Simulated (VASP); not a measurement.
All values below come from PBE GGA with D4 dispersion, VASP's PBE PAW potentials (set 64) (plane waves; VASP 6.6.1).

VASP ran on this input.

**INCAR**
```
ALGO = Normal
EDIFF = 1E-7
ENCUT = 520
GGA = PE
ICHARG = 11
ISMEAR = 0
IVDW = 13
LASPH = .TRUE.
LCHARG = .FALSE.
LMAXMIX = 4
LORBIT = 11
LREAL = .FALSE.
LWAVE = .FALSE.
NELM = 100
PREC = Accurate
SIGMA = 0.05
SYSTEM = TiSe2
```

### POSCAR
```
TiSe2
1.0
  1.7525432569  -3.0354940319   0.0000000000
  1.7525432569   3.0354940319   0.0000000000
  0.0000000000   0.0000000000   5.9336565545
Ti Se
1 2
Direct
  0.0000000000   0.0000000000   0.0000000000
  0.3333330000   0.6666670000   0.2608587040
  0.6666670000   0.3333330000   0.7391412960
```

File KPOINTS:
```
k-points along high-symmetry lines
10
Line-mode
Reciprocal
  0.000000   0.000000   0.000000 ! GAMMA
  0.500000  -0.000000   0.000000 ! M

  0.500000  -0.000000   0.000000 ! M
  0.333333   0.333333   0.000000 ! K

  0.333333   0.333333   0.000000 ! K
  0.000000   0.000000   0.000000 ! GAMMA

  0.000000   0.000000   0.000000 ! GAMMA
  0.000000   0.000000   0.500000 ! A

  0.000000   0.000000   0.500000 ! A
  0.500000  -0.000000   0.500000 ! L

  0.500000  -0.000000   0.500000 ! L
  0.333333   0.333333   0.500000 ! H

  0.333333   0.333333   0.500000 ! H
  0.000000   0.000000   0.500000 ! A

  0.500000  -0.000000   0.500000 ! L
  0.500000  -0.000000   0.000000 ! M

  0.333333   0.333333   0.500000 ! H
  0.333333   0.333333   0.000000 ! K
```

POTCAR, in this order: Ti_sv Se (PBE.64 set). Program: vasp_std. Read from the step before: CHGCAR.

Output of the run:

### OSZICAR
```
       N       E                     dE             d eps       ncg     rms          rms(c)
DAV:   1     0.192718063294E+03    0.19272E+03   -0.11997E+04  2880   0.149E+03
DAV:   2    -0.596949856772E+00   -0.19332E+03   -0.19163E+03  3304   0.369E+02
DAV:   3    -0.168016456501E+02   -0.16205E+02   -0.15720E+02  4584   0.978E+01
DAV:   4    -0.172797903380E+02   -0.47814E+00   -0.47666E+00  3392   0.167E+01
DAV:   5    -0.173012133046E+02   -0.21423E-01   -0.21416E-01  4480   0.277E+00
DAV:   6    -0.173014229242E+02   -0.20962E-03   -0.20962E-03  3368   0.262E-01
DAV:   7    -0.173014285608E+02   -0.56366E-05   -0.56365E-05  4560   0.340E-02
DAV:   8    -0.173014286176E+02   -0.56807E-07   -0.56875E-07  3352   0.338E-03
   1 F= -.18358379E+02 E0= -.18355863E+02  d E =-.503393E-02
```

File OUTCAR:
```
 val. band max:        5.3852064515   @ k =   0.0000   0.0000   0.0000

 cond. band min:       5.3993214100   @ k =   0.0000   0.0000   0.5000



 k-point     1 :       0.0000    0.0000    0.0000
  band No.  band energies     occupation
      1     -52.4770      2.00000
      2     -28.7071      2.00000
      3     -28.6915      2.00000
      4     -28.6915      2.00000
      5      -8.9693      2.00000
      6      -7.4555      2.00000
      7      -0.4112      2.00000
      8       2.8460      2.00000
      9       2.8460      2.00000
     10       5.3852      1.22362
     11       5.5852      0.00000
     12       5.5852      0.00000
     13       5.6686      0.00000
     14       5.6686      0.00000
     15       5.6981      0.00000
     16       8.4034      0.00000

 k-point     2 :       0.0556    0.0000    0.0000
  band No.  band energies     occupation
      1     -52.4767      2.00000
      2     -28.7064      2.00000
      3     -28.6944      2.00000
      4     -28.6922      2.00000
      5      -8.9345      2.00000
      6      -7.4432      2.00000
      7      -0.3651      2.00000
      8       2.7602      2.00000
      9       2.8554      2.00000
     10       5.0989      2.00000
     11       5.2613      1.99985
     12       5.3718      1.49255
     13       5.6486      0.00000
     14       5.9580      0.00000
     15       5.9614      0.00000
     16       8.2930      0.00000

 k-point     3 :       0.1111    0.0000    0.0000
  band No.  band energies     occupation
      1     -52.4760      2.00000
      2     -28.7047      2.00000
      3     -28.7027      2.00000
      4     -28.6941      2.00000
      5      -8.8318      2.00000
      6      -7.4079      2.00000
      7      -0.2285      2.00000
      8       2.5345      2.00000
      9       2.8809      2.00000
     10       4.3478      2.00000
     11       4.8994      2.00000
     12       5.2699      1.99961
     13       5.6012      0.00000
     14       6.1369      0.00000
...
```

The density is held fixed in this step, so its total energy and stress have no physical meaning.

The compound is TiSe2 in the 1T layered structure. It was relaxed first.
